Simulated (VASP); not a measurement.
# VF2 (Fm-3m) in VASP: single point with PBE

Aim: the single point of VF2 with PBE.

Program: VASP 6.6.1. These are calculated values, not measurements. Logs are shortened: lines on timing, memory, paths and dates and some standing lists are left out, and cuts for length are marked.

**1. The cell of the first run**

It takes space group Fm-3m (No. 225, cubic). Conventional cell: a = 5.081 Å, b = 5.081 Å, c = 5.081 Å, α = 90.00°, β = 90.00°, γ = 90.00°. Within 2.9 Å of V (site symmetry m-3m) lie 8 F at 2.20 Å. F (site symmetry -43m) has 4 V at 2.20 Å and 6 F at 2.54 Å within 2.9 Å.

**2. Single point, PBE, collinear spin, ferromagnetic start**

INCAR

```
SYSTEM = VF2
PREC = Accurate ; ENCUT = 600
EDIFF = 1E-6 ; ISMEAR = -1
SIGMA = 0.05 ; LREAL = .False.
LASPH = .True. ; NELM = 200
ALGO = Normal ; ISIF = 2
LWAVE = .False. ; LCHARG = .True.
ISPIN = 2 ; MAGMOM = 3.5 0 0
LORBIT = 11 ; LMAXMIX = 4
GGA = PE ; LELF = .True.
LVHAR = .True. ; NBANDS = 24
GGA_COMPAT = .False.
```

KPOINTS

```
Automatic mesh
0
Gamma
  9 9 9
  0 0 0
```

POSCAR

```
VF2
1.0
    0.0000000000      2.5405668000      2.5405668000
    2.5405668000      0.0000000000      2.5405668000
    2.5405668000      2.5405668000      0.0000000000
V F
1 2
Direct
    0.0000000000      0.0000000000      0.0000000000
    0.2500000000      0.2500000000      0.2500000000
    0.7500000000      0.7500000000      0.7500000000
```

Potentials or basis: VASP PAW PBE potentials, release 64 (V_sv, F).

On the command line:

```bash
$ cat potpaw_PBE.64/V_sv/POTCAR potpaw_PBE.64/F/POTCAR > POTCAR
$ mpirun -np 1 vasp_std > vasp.out
```

OUTCAR:

```text
SYSTEM = VF2
   PREC = Accurate
   ENCUT = 600
   EDIFF = 1E-6
   ISMEAR = -1
   LREAL = .False.
   LASPH = .True.
   NELM = 200
   ISIF = 2
   ISPIN = 2
   LORBIT = 11
   GGA = PE

 ion  position               nearest neighbor table
   1  0.000  0.000  0.000-   3 2.20   3 2.20   3 2.20   2 2.20   2 2.20   2 2.20   3 2.20   2 2.20

   2  0.250  0.250  0.250-   1 2.20   1 2.20   1 2.20   1 2.20
   3  0.750  0.750  0.750-   1 2.20   1 2.20   1 2.20   1 2.20

  LATTYP: Found a face centered cubic cell.
 ALAT       =     5.0811336000

  Lattice vectors:

 A1 = (   0.0000000000,   2.5405668000,   2.5405668000)
 A2 = (   2.5405668000,   0.0000000000,   2.5405668000)
 A3 = (   2.5405668000,   2.5405668000,   0.0000000000)

Analysis of symmetry for initial positions (statically):
=====================================================================
 Subroutine PRICEL returns:
 Original cell was already a primitive cell.

 Routine SETGRP: Setting up the symmetry group for a
 face centered cubic supercell.

 Subroutine GETGRP returns: Found 48 space group operations
 (whereof 48 operations were pure point group operations)
 out of a pool of 48 trial point group operations.

The static configuration has the point symmetry O_h .

Analysis of symmetry for dynamics (positions and initial velocities):
=====================================================================
 Subroutine PRICEL returns:
 Original cell was already a primitive cell.

 Routine SETGRP: Setting up the symmetry group for a
 face centered cubic supercell.

 Subroutine GETGRP returns: Found 48 space group operations
 (whereof 48 operations were pure point group operations)
 out of a pool of 48 trial point group operations.

The dynamic configuration has the point symmetry O_h .

Analysis of structural, dynamic, and magnetic symmetry:
=====================================================================
 Subroutine PRICEL returns:
 Original cell was already a primitive cell.

 Routine SETGRP: Setting up the symmetry group for a
 face centered cubic supercell.

 Subroutine GETGRP returns: Found 48 space group operations
 (whereof 48 operations were pure point group operations)
 out of a pool of 48 trial point group operations.

The overall configuration has the point symmetry O_h .

 Subroutine INISYM returns: Found 48 space group operations
 (whereof 48 operations are pure point group operations),
 and found     1 'primitive' translations

----------------------------------------------------------------------------------------

                                     Primitive cell

  volume of cell :      32.7961

  direct lattice vectors                    reciprocal lattice vectors
     0.000000000  2.540566800  2.540566800    -0.196806476  0.196806476  0.196806476
     2.540566800  0.000000000  2.540566800     0.196806476 -0.196806476  0.196806476
     2.540566800  2.540566800  0.000000000     0.196806476  0.196806476 -0.196806476

  length of vectors
     3.592904025  3.592904025  3.592904025     0.340878816  0.340878816  0.340878816

  position of ions in fractional coordinates (direct lattice)
     0.000000000  0.000000000  0.000000000
     0.250000000  0.250000000  0.250000000
     0.750000000  0.750000000  0.750000000

  ion indices of the primitive-cell ions
   primitive index   ion index
                 1           1
                 2           2
                 3           3

----------------------------------------------------------------------------------------

 KPOINTS: Automatic mesh

Automatic generation of k-mesh.
 Grid dimensions read from file:
 generate k-points for:    9    9    9

 Generating k-lattice:

  Cartesian coordinates                     Fractional coordinates (reciprocal lattice)
    -0.021867386  0.021867386  0.021867386     0.111111111  0.000000000  0.000000000
     0.021867386 -0.021867386  0.021867386     0.000000000  0.111111111  0.000000000
     0.021867386  0.021867386 -0.021867386     0.000000000  0.000000000  0.111111111

  Length of vectors
     0.037875424  0.037875424  0.037875424

  Shift w.r.t. Gamma in fractional coordinates (k-lattice)
     0.000000000  0.000000000  0.000000000

 Subroutine IBZKPT returns following result:
 ===========================================

 Found     35 irreducible k-points:

 Following reciprocal coordinates:
            Coordinates               Weight
  0.000000  0.000000  0.000000      1.000000
  0.111111  0.000000  0.000000      8.000000
  0.222222  0.000000  0.000000      8.000000
  0.333333  0.000000  0.000000      8.000000
  0.444444  0.000000  0.000000      8.000000
  0.111111  0.111111  0.000000      6.000000
[... 16 lines left out ...]
 -0.333333  0.333333  0.000000     12.000000
  0.444444  0.444444  0.000000      6.000000
 [... further k-points ...]
   k-points           NKPTS =     35   k-points in BZ     NKDIM =     35   number of bands    NBANDS=     24
   number of dos      NEDOS =    301   number of ions     NIONS =      3
   total plane-waves  NPLWV =  27000
   dimension x,y,z NGX =    30 NGY =   30 NGZ =   30
   dimension x,y,z NGXF=    60 NGYF=   60 NGZF=   60
   ions per type =               1   2
   NGX,Y,Z   is equivalent  to a cutoff of  13.88, 13.88, 13.88 a.u.
   NGXF,Y,Z  is equivalent  to a cutoff of  27.76, 27.76, 27.76 a.u.
 SYSTEM =  VF2
   PREC   = accura    normal or accurate (medium, high low for compatibility)
   ISTART =      0    job   : 0-new  1-cont  2-samecut
   ICHARG =      2    charge: 1-file 2-atom 10-const
   ISPIN  =      2    spin polarized calculation?
   LNONCOLLINEAR =      F non collinear calculations
   LSORBIT =      F    spin-orbit coupling
   LASPH  =      T    aspherical Exc in radial PAW
   ENCUT  =  600.0 eV  44.10 Ry    6.64 a.u.   7.18  7.18  7.18*2*pi/ulx,y,z
   NELM   =    200;   NELMIN=  2; NELMDL= -5     # of ELM steps
   EDIFF  = 0.1E-05   stopping-criterion for ELM
   LREAL  =      F    real-space projection
   EDIFFG = 0.1E-04   stopping-criterion for IOM
   NSW    =      0    number of steps for IOM
   IBRION =     -1    ionic relax: 0-MD 1-quasi-New 2-CG
   NFREE  =      0    steps in history (QN), initial steepest desc. (CG)
   ISIF   =      2    stress and relaxation
   ISYM   =      2    0-nonsym 1-usesym 2-fastsym
   POTIM  = 0.5000    time-step for ionic-motion
   TEBEG  =    0.0;   TEEND  =   0.0 temperature during run
   PSTRESS=    0.0 pullay stress
   NELECT =      27.0000    total number of electrons
   NUPDOWN=      -1.0000    fix difference up-down
   EMIN   =  10.00;   EMAX   =-10.00  energy-range for DOS
   EFERMI =   0.00;   METHOD = LEGACY
   ISMEAR =    -1;   SIGMA  =   0.05  broadening in eV -4-tet -1-fermi 0-gaus
   EFERMI_NEDOS =   21; number of points for ismear=-14 and -15
   IALGO  =     38    algorithm
   IMIX   =      4    mixing-type and parameters
     AMIX     =   0.40;   BMIX     =  1.00
     AMIX_MAG =   1.60;   BMIX_MAG =  1.00
  volume/ion in A,a.u.               =      10.93        73.77
  Fermi-wavevector in a.u.,A,eV,Ry     =   1.534342  2.899486 32.030903  2.354205
  Thomas-Fermi vector in A             =   2.641283
   LORBIT       =     11    0 simple, 1 ext, 2 COOP (PROOUT), +10 PAW based schemes
   GGA     = PE    functional components
   LHFCALC =     F    Hartree Fock is set to
   AEXX    =    0.0000 exact exchange contribution
   IVDW    =     0    specifies the selected vdW correction
   LEPSILON=     F    determine dielectric tensor
   LRPA    =     F    only Hartree local field effects (RPA)
 spin polarized calculation
  energy-cutoff  :      600.00
  volume of cell :       32.80
 maximum number of plane-waves:      1113
 NGX is ok and might be reduce to    30
   NGX = 15   NGY = 15   NGZ = 15

 number of electron      26.9999991 magnetization       3.0000075

 Free energy of the ion-electron system (eV)
  ---------------------------------------------------
  ext. energy  EPLUGINS =         0.00000000
  ---------------------------------------------------
  free energy    TOTEN  =       -19.18033849 eV

  energy without entropy =      -19.16473697  energy(sigma->0) =      -19.17253773

 E-fermi :   7.5248     XC(G=0): -10.9852

 val. band max:        7.5155091044   @ k =  -0.4444   0.3333   0.0000
 cond. band min:       7.5336323843   @ k =  -0.4444   0.3333   0.1111
 fundamental gap:      0.0181232799
 Fermi energy:         7.5248157479

 spin component 1

 k-point     1 :       0.0000    0.0000    0.0000
  band No.  band energies     occupation
      1     -58.4597      1.00000
      2     -32.3490      1.00000
      3     -32.3490      1.00000
      4     -32.3490      1.00000
      5     -19.8065      1.00000
      6     -18.3036      1.00000
[... 16 lines left out ...]
     23      24.1602      0.00000
     24      24.1602      0.00000

 k-point     2 :       0.1111    0.0000    0.0000
  band No.  band energies     occupation
      1     -58.4591      1.00000
      2     -32.3588      1.00000
      3     -32.3501      1.00000
      4     -32.3501      1.00000
      5     -19.7448      1.00000
      6     -18.3522      1.00000
[... 16 lines left out ...]
     23      23.8880      0.00000
     24      24.9152      0.00000

 k-point     3 :       0.2222    0.0000    0.0000
  band No.  band energies     occupation
      1     -58.4576      1.00000
      2     -32.3835      1.00000
      3     -32.3529      1.00000
      4     -32.3528      1.00000
      5     -19.5786      1.00000
      6     -18.4827      1.00000
[... 16 lines left out ...]
     23      23.3152      0.00000
     24      25.5220      0.00000
[... 514 lines left out ...]
 k-point    23 :      -0.3333    0.3333    0.0000
  band No.  band energies     occupation
      1     -58.4533      1.00000
      2     -32.4075      1.00000
      3     -32.4011      1.00000
      4     -32.3644      1.00000
      5     -18.9794      1.00000
      6     -18.9307      1.00000
[... 16 lines left out ...]
     23      23.9952      0.00000
     24      25.4520      0.00000

 k-point    24 :       0.4444    0.4444    0.0000
  band No.  band energies     occupation
      1     -58.4531      1.00000
      2     -32.4353      1.00000
      3     -32.3708      1.00000
      4     -32.3708      1.00000
      5     -19.0893      1.00000
      6     -18.7998      1.00000
[... 16 lines left out ...]
     23      24.3719      0.00000
     24      24.3796      0.00000

 [... further k-points ...]

 spin component 2

 k-point     1 :       0.0000    0.0000    0.0000
  band No.  band energies     occupation
      1     -55.6913      1.00000
      2     -29.6077      1.00000
      3     -29.6077      1.00000
      4     -29.6077      1.00000
      5     -19.7616      1.00000
      6     -18.3024      1.00000
[... 16 lines left out ...]
     23      25.1959      0.00000
     24      25.1959      0.00000

 k-point     2 :       0.1111    0.0000    0.0000
  band No.  band energies     occupation
      1     -55.6906      1.00000
      2     -29.6211      1.00000
      3     -29.6091      1.00000
      4     -29.6091      1.00000
      5     -19.6987      1.00000
      6     -18.3494      1.00000
[... 16 lines left out ...]
     23      24.9034      0.00000
     24      25.8287      0.00000

 k-point     3 :       0.2222    0.0000    0.0000
  band No.  band energies     occupation
      1     -55.6888      1.00000
      2     -29.6544      1.00000
      3     -29.6124      1.00000
      4     -29.6124      1.00000
      5     -19.5308      1.00000
      6     -18.4744      1.00000
[... 16 lines left out ...]
     23      24.2915      0.00000
     24      26.2872      0.00000
[... 514 lines left out ...]
 k-point    23 :      -0.3333    0.3333    0.0000
  band No.  band energies     occupation
      1     -55.6838      1.00000
      2     -29.6870      1.00000
      3     -29.6764      1.00000
      4     -29.6264      1.00000
      5     -18.9458      1.00000
      6     -18.8927      1.00000
[... 16 lines left out ...]
     23      25.1229      0.00000
     24      25.8211      0.00000

 k-point    24 :       0.4444    0.4444    0.0000
  band No.  band energies     occupation
      1     -55.6835      1.00000
      2     -29.7269      1.00000
      3     -29.6341      1.00000
      4     -29.6341      1.00000
      5     -19.0343      1.00000
      6     -18.7836      1.00000
[... 16 lines left out ...]
     23      24.7657      0.00000
     24      24.8976      0.00000

 [... further k-points ...]

------------------------ aborting loop because EDIFF is reached ----------------------------------------

  FORCE on cell =-STRESS in cart. coord.  units (eV):
  Direction    XX          YY          ZZ          XY          YZ          ZX
  --------------------------------------------------------------------------------------
  -------------------------------------------------------------------------------------
  Total        1.4667032      1.4667032      1.4667032      0.0000000     -0.0000000      0.0000000
  in kB       71.6524388     71.6524388     71.6524388      0.0000000     -0.0000000      0.0000000
  external PRESSURE =      71.6524388 kB  Pullay stress =       0.0000000 kB

 VOLUME and BASIS-vectors are now :
 -----------------------------------------------------------------------------
  energy-cutoff  :      600.00
  volume of cell :       32.80
      direct lattice vectors                 reciprocal lattice vectors
     0.000000000  2.540566800  2.540566800    -0.196806476  0.196806476  0.196806476
     2.540566800  0.000000000  2.540566800     0.196806476 -0.196806476  0.196806476
     2.540566800  2.540566800  0.000000000     0.196806476  0.196806476 -0.196806476

 POSITION                                       TOTAL-FORCE (eV/Angst)
 -----------------------------------------------------------------------------------
      0.00000      0.00000      0.00000        -0.000000      0.000000     -0.000000
      1.27028      1.27028      1.27028         0.000000      0.000000     -0.000000
      3.81085      3.81085      3.81085        -0.000000     -0.000000      0.000000
 -----------------------------------------------------------------------------------
    total drift:                                0.000000     -0.000000      0.000000

  FREE ENERGIE OF THE ION-ELECTRON SYSTEM (eV)
  ---------------------------------------------------
  free  energy   TOTEN  =       -19.1803384947 eV

  energy  without entropy=      -19.1647369706  energy(sigma->0) =      -19.17253773

 total charge

# of ion       s       p       d       tot
------------------------------------------
    1        2.113   6.085   3.087  11.286
    2        1.739   4.372   0.000   6.111
    3        1.739   4.372   0.000   6.111
--------------------------------------------------
tot          5.591  14.829   3.087  23.507

 magnetization (x)

# of ion       s       p       d       tot
------------------------------------------
    1        0.016   0.015   2.706   2.737
    2        0.009  -0.013   0.000  -0.004
    3        0.009  -0.013   0.000  -0.004
--------------------------------------------------
tot          0.034  -0.011   2.706   2.729
```

Run time: 90 s. Hardware: 1 thread of Intel Xeon 8481C, shared host; peak memory 0.22 GiB.

What came out:

| Property | Result |
| --- | --- |
| Free energy | -19.1803 eV |
| Pressure | 7.2 GPa |
| Band gap on the k mesh | zero (filled and empty bands overlap) |
| Net moment | 3.00 μB per cell |
| Site moments | V +2.74; F -0.00 μB |
| Valence electrons inside the program's atomic spheres | V 11.29; F 6.11 |

Caveat: the cell stands under pressure; semilocal functionals often make such compounds metallic where correlation or magnetic order opens a gap, which also shifts bond lengths.
